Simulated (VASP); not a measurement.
A 62-atom supercell of NaCl (rock salt) holds Na vacancy with a neighbouring Cl vacancy in charge state -1. It is relaxed twice, with the total moment held at 1 and at 3 μB. Computed with PBE GGA, VASP's PBE PAW potentials (set 64) (plane waves; VASP). Run with PREC = Normal, LREAL = Auto, ISYM = 0, NELECT = 435.0, EDIFF = 1E-5, 400 eV cut-off, 1×1×1 Γ-centred mesh, Gaussian smearing of 0.050 eV, potentials Na_pv Cl.

The cell is charged, with a uniform compensating background. The supercell is sampled at Γ alone, which is coarse: total energies, pressure and levels can be off, energies of defects by several tenths of an eV.

### Question
Which spin state lies lower, and by how much?

### Answer
The state with 1 μB lies lower, by 5.33 eV.

The cell is a supercell with a defect, built from NaCl (rock salt).
